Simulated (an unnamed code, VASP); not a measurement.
# InSbSe (In2Se2 under antimonene, AA') in two plane-wave programs, part 2 of 2

Aim: how closely do two programs agree when they are given the same cell, functional and k mesh? Of the first pair: The structure shown is the start of the unnamed-code relaxation below; VASP solves that cell, so the two are compared at the walk's first step.

VASP 6.6.1 and the unnamed code.

So far: Set-up; the unnamed code: relaxation, PBE with D3(BJ).

## (3) VASP: single point, PBE with D3(BJ), start cell, pair 1

Level of this step: PBE with D3(BJ); plane waves and PAW (Se, In_d, Sb) (VASP).

The same cell, functional, mesh and smearing now go to VASP, with its own data sets.

Lines of VASP's logs that name or quote its potential files are left out.

File INCAR:

```
SYSTEM = InSbSe
PREC = Accurate
ENCUT = 400
EDIFF = 1E-06
NELM = 120
ISMEAR = -1
SIGMA = 0.05
LREAL = .FALSE.
ALGO = Normal
GGA = PE
IVDW = 12
NBANDS = 30
LORBIT = 11
LWAVE = .FALSE.
LCHARG = .FALSE.
ISIF = 2
LDIPOL = .TRUE.
IDIPOL = 3
DIPOL = 0.5 0.5 0.496
LVHAR = .TRUE.
LASPH = .TRUE.
GGA_COMPAT = .FALSE.
EFERMI = MIDGAP
NELMDL = -8
KPAR = 2
```

File POSCAR:

```
InSbSe
1.0
    4.1270000000      0.0000000000      0.0000000000
   -2.0635000000      3.5740870000      0.0000000000
    0.0000000000      0.0000000000     50.6429090000
Se In Sb
2 2 2
Direct
    0.3333333800      0.6666667599      0.4028204620
    0.3333333800      0.6666667599      0.5043728629
    0.0000000467      0.0000000932      0.4255572088
    0.0000000467      0.0000000932      0.4816361359
    0.6666667133      0.3333334266      0.5645984712
    0.0000000467      0.0000000932      0.5971795380
```

File KPOINTS:

```
Automatic mesh
0
Gamma
12 12 1
0 0 0
```

Potentials, in the order of the species: Se, In_d and Sb (PBE family, release 64).

Run with:

```bash
$ mpirun -np 2 vasp_std
```

Numbers of over 12 decimals in the logs are rounded to 6 here.

Log:

```text
[banner, memory and clock lines left out]
running    2 mpi-ranks, on    1 nodes
 distrk:  each k-point on    1 cores,    2 groups
 distr:  one band on    1 cores,    1 groups

 POSCAR found type information on POSCAR SeInSb
 POSCAR found :  3 types and       6 ions
 LDA part: xc-table for (Slater+PW92), standard interpolation
|                                                                             |
|           W    W    AA    RRRRR   N    N  II  N    N   GGGG   !!!           |
|           W    W   A  A   R    R  NN   N  II  NN   N  G    G  !!!           |
|           W    W  A    A  R    R  N N  N  II  N N  N  G       !!!           |
|           W WW W  AAAAAA  RRRRR   N  N N  II  N  N N  G  GGG   !            |
|           WW  WW  A    A  R   R   N   NN  II  N   NN  G    G                |
|           W    W  A    A  R    R  N    N  II  N    N   GGGG   !!!           |
|                                                                             |
|     One of the lattice vectors is very long (>50 A), but AMIN is rather     |
|     large. This can spoil convergence since charge sloshing might occur     |
|     along the long lattice vector. If problems with convergence are         |
|     observed, try to decrease AMIN to a smaller value (e.g. 0.01).          |
|     Note: This warning only applies if the self-consistency cycle is        |
|     used.                                                                   |
|                                                                             |

 POSCAR, INCAR and KPOINTS ok, starting setup
 FFT: planning ... GRIDC
 FFT: planning ... GRID_SOFT
 FFT: planning ... GRID
 WAVECAR not read
 entering main loop
       N       E                     dE             d eps       ncg     rms          rms(c)
DAV:   1     0.322908351992E+03    0.32291E+03   -0.15240E+04  1468   0.948E+02
DAV:   2     0.143080080993E+02   -0.30860E+03   -0.30293E+03  1528   0.258E+02
DAV:   3    -0.210490879658E+02   -0.35357E+02   -0.34898E+02  1432   0.104E+02
DAV:   4    -0.227018098099E+02   -0.16527E+01   -0.16457E+01  1400   0.274E+01
DAV:   5    -0.227559028767E+02   -0.54093E-01   -0.54074E-01  1592   0.462E+00
DAV:   6    -0.227577641068E+02   -0.18612E-02   -0.18611E-02  1760   0.772E-01
DAV:   7    -0.227577952638E+02   -0.31157E-04   -0.31156E-04  1650   0.973E-02
DAV:   8    -0.227577963929E+02   -0.11291E-05   -0.11289E-05  1542   0.180E-02    0.705E+00
DAV:   9    -0.222837266605E+02    0.47407E+00   -0.96581E-01  1582   0.135E+01    0.442E+00
DAV:  10    -0.222672439535E+02    0.16483E-01   -0.68973E-01  1716   0.568E+00    0.100E+00
DAV:  11    -0.222561011324E+02    0.11143E-01   -0.67386E-02  1718   0.317E+00    0.731E-01
DAV:  12    -0.222566280341E+02   -0.52690E-03   -0.14056E-02  1512   0.768E-01    0.276E-01
DAV:  13    -0.222569551475E+02   -0.32711E-03   -0.19657E-03  1498   0.495E-01    0.811E-02
DAV:  14    -0.222570332232E+02   -0.78076E-04   -0.29266E-04  1504   0.166E-01    0.504E-02
[...]
DAV:  20    -0.222573420999E+02   -0.36800E-04   -0.15233E-06   970   0.135E-02    0.179E-03
DAV:  21    -0.222573755524E+02   -0.33452E-04   -0.20083E-06   882   0.441E-03    0.118E-03
DAV:  22    -0.222573885015E+02   -0.12949E-04   -0.40280E-07   930   0.634E-03    0.933E-04
DAV:  23    -0.222573950792E+02   -0.65778E-05   -0.15361E-07   800   0.281E-03    0.829E-04
DAV:  24    -0.222574031803E+02   -0.81010E-05   -0.13426E-07   796   0.263E-03    0.290E-04
DAV:  25    -0.222574052664E+02   -0.20862E-05   -0.37705E-08   726   0.181E-03    0.250E-04
DAV:  26    -0.222574067559E+02   -0.14895E-05   -0.29957E-08   690   0.971E-04    0.183E-04
DAV:  27    -0.222574068804E+02   -0.12454E-06   -0.85193E-09   630   0.794E-04
   1 F= -.23884345E+02 E0= -.23884290E+02  d E =-.110818E-03
```

From OUTCAR (step 3):

```text
ion  position               nearest neighbor table
   1  0.333  0.667  0.403-   3 2.65   3 2.65   3 2.65
   2  0.333  0.667  0.504-   4 2.65   4 2.65   4 2.65
   3  0.000  0.000  0.426-   1 2.65   1 2.65   1 2.65   4 2.84
   4  0.000  0.000  0.482-   2 2.65   2 2.65   2 2.65   3 2.84
   5  0.667  0.333  0.565-   6 2.90   6 2.90   6 2.90
   6  0.000  0.000  0.597-   5 2.90   5 2.90   5 2.90

  LATTYP: Found a hexagonal cell.
 ALAT       =     4.1270000000
 C/A-ratio  =    12.2711192149

 Subroutine GETGRP returns: Found  6 space group operations
 (whereof  6 operations were pure point group operations)

The static configuration has the point symmetry C_3v.

 Found     19 irreducible k-points:

   k-points           NKPTS =     19   k-points in BZ     NKDIM =     19   number of bands    NBANDS=     30

   dimension x,y,z NGX =    28 NGY =   28 NGZ =  336
   dimension x,y,z NGXF=    56 NGYF=   56 NGZF=  672

   ENCUT  =  400.0 eV  29.40 Ry    5.42 a.u.   6.73  6.73 82.59*2*pi/ulx,y,z

   NELECT =      48.0000    total number of electrons

 k-points in reciprocal lattice and weights: Automatic mesh
   0.00000000  0.00000000  0.00000000       0.007
   0.08333333 -0.00000000  0.00000000       0.042
   0.16666667 -0.00000000  0.00000000       0.042
   0.25000000  0.00000000  0.00000000       0.042
   0.33333333 -0.00000000  0.00000000       0.042
   0.41666667  0.00000000  0.00000000       0.042
   0.50000000  0.00000000  0.00000000       0.021
   0.08333333  0.08333333  0.00000000       0.042
   0.16666667  0.08333333  0.00000000       0.083
[...]
0.33333333  0.25000000  0.00000000       0.083
   0.33333333  0.33333333  0.00000000       0.014

 dipolmoment           0.000000      0.000000     -0.017725 electrons x Angstroem

 average (electrostatic) potential at core
       1 -60.8934       2 -61.0390       3-103.9877       4-104.0420       5 -94.8310
       6 -94.7968

 E-fermi :  -2.2092

 k-point     1 :       0.0000    0.0000    0.0000
  band No.  band energies     occupation
    ...
     20      -4.2106      2.00000
     21      -3.8026      2.00000
     22      -2.7836      1.99998
     23      -2.5469      1.99767
     24      -2.5469      1.99767
     25      -1.9846      0.02213
     26      -1.0817      0.00000
     27      -0.6475      0.00000
     28       0.1965      0.00000
     29       0.1965      0.00000
    ...

 k-point     2 :       0.0833   -0.0000    0.0000
  band No.  band energies     occupation
    ...
     20      -4.2875      2.00000
     21      -3.6485      2.00000
     22      -3.2434      2.00000
     23      -2.7116      1.99991
     24      -2.6136      1.99939
     25      -1.6882      0.00006
     26      -0.7404      0.00000
     27      -0.3299      0.00000
     28       0.1787      0.00000
     29       0.3535      0.00000
    ...

 k-point     3 :       0.1667   -0.0000    0.0000
  band No.  band energies     occupation
    ...
     20      -4.4834      2.00000
     21      -4.2705      2.00000
     22      -3.4528      2.00000
     23      -3.0791      2.00000
     24      -2.6260      1.99952
     25      -1.3058      0.00000
     26      -0.5943      0.00000
     27      -0.2895      0.00000
     28       0.5876      0.00000
     29       0.6571      0.00000
    ...

 Edisp (eV)   -1.62694

  Total      -0.26491    -0.26491     0.04180     0.00000     0.00000     0.00000
  in kB      -0.56818    -0.56818     0.08966     0.00000     0.00000     0.00000
  external pressure =       -0.35 kB  Pullay stress =        0.00 kB

  energy-cutoff  :      400.00
  volume of cell :      747.00
      direct lattice vectors                 reciprocal lattice vectors
     4.127000000  0.000000000  0.000000000     0.242306760  0.139895867  0.000000000
    -2.063500000  3.574087000  0.000000000     0.000000000  0.279791734  0.000000000
     0.000000000  0.000000000 50.642909000     0.000000000  0.000000000  0.019746101

 POSITION                                       TOTAL-FORCE (eV/Angst)
 -----------------------------------------------------------------------------------
      0.00000      2.38272     20.40000        -0.000000      0.000000     -0.480408
      0.00000      2.38272     25.54291         0.000000      0.000000      0.612420
      0.00000      0.00000     21.55145        -0.000000     -0.000000      0.623598
      0.00000      0.00000     24.39146         0.000000      0.000000     -0.650556
      2.06350      1.19136     28.59291         0.000000      0.000000      0.086972
      0.00000      0.00000     30.24291         0.000000     -0.000000     -0.192025
 -----------------------------------------------------------------------------------
    total drift:                                0.000000     -0.000608      0.002058

  FREE ENERGIE OF THE ION-ELECTRON SYSTEM (eV)
  ---------------------------------------------------
  free  energy   TOTEN  =       -23.8843452533 eV

  energy  without entropy=      -23.8842344350  energy(sigma->0) =      -23.88428984

 vacuum level on the upper side and lower side of the slab         2.274         2.492

 total charge
# of ion       s       p       d       tot
------------------------------------------
    1        1.467   2.348   0.020   3.836
    2        1.473   2.341   0.023   3.837
    3        0.863   0.647   9.884  11.394
    4        0.868   0.649   9.883  11.400
    5        1.218   1.148   0.027   2.394
    6        1.212   1.160   0.025   2.397
--------------------------------------------------
tot          7.101   8.294  19.862  35.257

[... 3 further parts left out ...]
```

## (4) Comparison

Known differences besides the potentials themselves: the unnamed code cuts the interaction across the vacuum, VASP repeats the sheet with a dipole correction (LDIPOL); the data sets hold 88 valence electrons in the unnamed code (on its default PAW (the set named soft_2) files) and 48 in VASP; the cutoff is 420 eV in the unnamed code and 400 eV in VASP. Total energies have different zeros and are not compared.

Forces (eV/Å; atoms numbered as in POSCAR):

| atom | unnamed code x, y, z | VASP x, y, z |
| --- | --- | --- |
| Se1 | 0.000, 0.000, -0.465 | 0.000, 0.000, -0.480 |
| Se2 | 0.000, 0.000, 0.593 | 0.000, 0.000, 0.612 |
| In3 | 0.000, 0.000, 0.610 | 0.000, 0.000, 0.624 |
| In4 | 0.000, 0.000, -0.636 | 0.000, 0.000, -0.651 |
| Sb5 | 0.000, 0.000, 0.164 | 0.000, 0.000, 0.087 |
| Sb6 | 0.000, 0.000, -0.266 | 0.000, 0.000, -0.192 |

The forces differ by 26 meV/Å r.m.s., which is 9.2 % of the r.m.s. force of 0.285 eV/Å (both taken over all components). Where the cell holds vacuum, a pressure given here is an average over it and none of the material.

## (5) What the set-up changes

Further runs change the set-up of one program: the unnamed code's method, potentials or start, or VASP's data sets, cutoff or form of LDA. The table gives that difference for each run.

| run | r.m.s. force difference (meV/Å) |
| --- | --- |
| as above | 26 |
| VASP with the data sets Se, In_d and Sb_sv_GW and a cutoff of 520 eV | 7.6 |

## (6) the unnamed code: relaxation, PBE with D3(BJ)

This run makes the geometry at which the two programs are then compared.

The structure compared here is the end of the unnamed-code relaxation.

This is the run of step 2 again, met here at its other cell.

## (7) VASP: single point, PBE with D3(BJ), relaxed cell, pair 2

The same cell, functional, mesh and smearing now go to VASP, with its own data sets.

INCAR is that of step 3.

File POSCAR:

```
InSbSe
1.0
    4.0799564144      0.0000000000      0.0000000000
   -2.0399782072      3.5333459012      0.0000000000
    0.0000000000      0.0000000000     50.6429094660
Se In Sb
2 2 2
Direct
    0.3333333333      0.6666666667      0.4023620919
    0.3333333333      0.6666666667      0.5077627050
    1.0000000000      0.0000000000      0.4272905052
    1.0000000000      0.0000000000      0.4826506061
    0.6666666666      0.3333333334      0.5618934752
    1.0000000000      0.0000000000      0.5942052852
```

KPOINTS is that of step 3.

Run with:

```bash
$ mpirun -np 2 vasp_std
```

Log:

```text
[banner, memory and clock lines left out]
running    2 mpi-ranks, on    1 nodes
[...]
LDA part: xc-table for (Slater+PW92), standard interpolation
 [... a notice as in an earlier step ...]

 POSCAR, INCAR and KPOINTS ok, starting setup
[...]
entering main loop
       N       E                     dE             d eps       ncg     rms          rms(c)
DAV:   1     0.328604588637E+03    0.32860E+03   -0.15373E+04  1444   0.955E+02
DAV:   2     0.149759761264E+02   -0.31363E+03   -0.30743E+03  1542   0.261E+02
DAV:   3    -0.209929601997E+02   -0.35969E+02   -0.35617E+02  1402   0.106E+02
DAV:   4    -0.227021806330E+02   -0.17092E+01   -0.17031E+01  1450   0.281E+01
[...]
DAV:  25    -0.222678611808E+02   -0.43667E-05   -0.10349E-07   794   0.239E-03    0.250E-04
DAV:  26    -0.222678629454E+02   -0.17645E-05   -0.25172E-08   708   0.127E-03    0.130E-04
DAV:  27    -0.222678637370E+02   -0.79162E-06   -0.18072E-08   660   0.672E-04
   1 F= -.23968696E+02 E0= -.23968684E+02  d E =-.238722E-04
```

Hardware: 2 MPI ranks of AMD EPYC 7R43 (Zen 3), shared host.

From OUTCAR (step 7):

```text
 Edisp (eV)   -1.70083

  Total       0.03135     0.03135     0.11131     0.00000     0.00000     0.00000
  in kB       0.06879     0.06879     0.24428     0.00000     0.00000     0.00000
  external pressure =        0.13 kB  Pullay stress =        0.00 kB

 POSITION                                       TOTAL-FORCE (eV/Angst)
 -----------------------------------------------------------------------------------
     -0.00000      2.35556     20.37679        -0.000000      0.000000     -0.012538
     -0.00000      2.35556     25.71458        -0.000000      0.000000      0.020407
      0.00000      0.00000     21.63923         0.000000     -0.000000      0.010154
      0.00000      0.00000     24.44283         0.000000     -0.000000     -0.015145
      2.03998      1.17778     28.45592         0.000000     -0.000000     -0.087568
      0.00000      0.00000     30.09228         0.000000      0.000000      0.084691
 -----------------------------------------------------------------------------------
    total drift:                                0.000000     -0.000000     -0.003410

  FREE ENERGIE OF THE ION-ELECTRON SYSTEM (eV)
  ---------------------------------------------------
  free  energy   TOTEN  =       -23.9686959649 eV

  energy  without entropy=      -23.9686720928  energy(sigma->0) =      -23.96868403

[... 1 part as in an earlier step ...]

[... 2 further parts left out ...]
[key lines of the parts left out:]
E-fermi :  -1.9948
```

## (8) Comparison

What differs besides the data sets and the points named for the pairs above, as far as they apply: the data sets hold 88 valence electrons in the unnamed code (on its default PAW (the set named soft_2) files) and 48 in VASP. Total energies have different zeros and are not compared.

Compared:

| quantity | unnamed code | VASP | difference |
| --- | --- | --- | --- |
| gap on the k mesh (eV) | 0.761 | 0.748 | +0.014 |

Forces (eV/Å; atoms numbered as in POSCAR):

| atom | unnamed code x, y, z | VASP x, y, z |
| --- | --- | --- |
| Se1 | 0.000, 0.000, 0.000 | 0.000, 0.000, -0.013 |
| Se2 | 0.000, 0.000, 0.000 | 0.000, 0.000, 0.020 |
| In3 | 0.000, 0.000, 0.000 | 0.000, 0.000, 0.010 |
| In4 | 0.000, 0.000, 0.000 | 0.000, 0.000, -0.015 |
| Sb5 | 0.000, 0.000, 0.000 | 0.000, 0.000, -0.088 |
| Sb6 | 0.000, 0.000, 0.000 | 0.000, 0.000, 0.085 |

The forces differ by 30 meV/Å r.m.s., where the r.m.s. force is 0.000 eV/Å in the unnamed code and 0.030 eV/Å in VASP: the atoms lie near their places of rest in the unnamed code, so a percentage would say little (all taken over all components). A gap on the mesh is an upper bound, since the band edges may lie between its points. Where the cell holds vacuum, a pressure given here is an average over it and none of the material.

## (9) What came out

| Item | Value |
| --- | --- |
| r.m.s. force difference (single point, PBE with D3(BJ), start cell, pair 1) | 9.2 % of the r.m.s. force |
| r.m.s. force difference (single point, PBE with D3(BJ), relaxed cell, pair 2) | 30 meV/Å |

In words: The r.m.s. force difference is 9.2 % of the r.m.s. force (single point, PBE with D3(BJ), start cell, pair 1), beyond the 3 % picked in this series as the mark of a large difference. The data sets hold unlike numbers of valence electrons (88 in the unnamed code and 48 in VASP), so part of the differences may come from the potentials. Single point, PBE with D3(BJ), start cell, pair 1, VASP with the data sets Se, In_d and Sb_sv_GW and a cutoff of 520 eV: r.m.s. force difference goes from 26 to 7.6 meV/Å. What causes the difference of the single point, PBE with D3(BJ), relaxed cell, pair 2 pair stays open here. How closely two codes agree says nothing of how well the functional describes the real material.

[Lines on the potential files, build, host, timing and source positions are cut from VASP's logs without a mark.]

[Logs are printed without paths, hosts, clocks, repeated set-up lines and the standing remarks that a program may print on its own settings, such as how far it seeks lower states.]

[Hosts, paths, dates, database ids (printed as entryN), source tags and the programs' standing remarks are cut or masked in the printed files.]

[VASP runs that did not converge can be left out without a line of their own.]
